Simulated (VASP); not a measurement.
Calculation: PBE GGA with D3 dispersion (Becke-Johnson damping), VASP's PBE PAW potentials (set 64) (plane waves; VASP 6.6.1).

VASP input:

POSCAR:
```
Bi2Te3 monolayer
1
    4.3834701858     0.0000000000     0.0000000000
   -2.1917350929     3.7961962685     0.0000000000
    0.0000000000     0.0000000000    23.4387660885
Bi Te
2 3
Direct
  0.3333330000   0.6666670000   0.4135800000
  0.0000000000   0.0000000000   0.5864200000
  0.0000000000   0.0000000000   0.3401240000
  0.6666670000   0.3333330000   0.5000000000
  0.3333330000   0.6666670000   0.6598760000
```

**INCAR**
```
! general
SYSTEM =Bi2Te3 monolayer
PREC   =Normal
ENCUT  =400
LREAL  =.FALSE.
LASPH  =.TRUE.

! electronic loop
EDIFF  =1E-5
NELM   =100
NELMIN =4
ALGO   =Normal
LMAXMIX=4

! smearing
ISMEAR =0
SIGMA  =0.05

! functional
GGA    =PE
IVDW   =12

! ions
IBRION =2
NSW    =50
ISIF   =4
EDIFFG =-0.03

! output
LWAVE  =.TRUE.
LCHARG =.FALSE.
```

### KPOINTS
```
K-points
0
G
 12 12 1
```

POTCAR, in this order: Bi_d Te (PBE.64 set). Program: vasp_std.

Problem. What will the output report for the number of irreducible k-points (NKPTS), largest plane-wave count, number of space-group operations, FFT grid (NGX, NGY, NGZ)?

Solution. 
- number of irreducible k-points (NKPTS) = 19
- largest plane-wave count = 7143
- number of space-group operations = 12
- FFT grid (NGX, NGY, NGZ) = 24 × 24 × 120

The cell is a sheet with vacuum, built from Bi2Te3 (tetradymite).
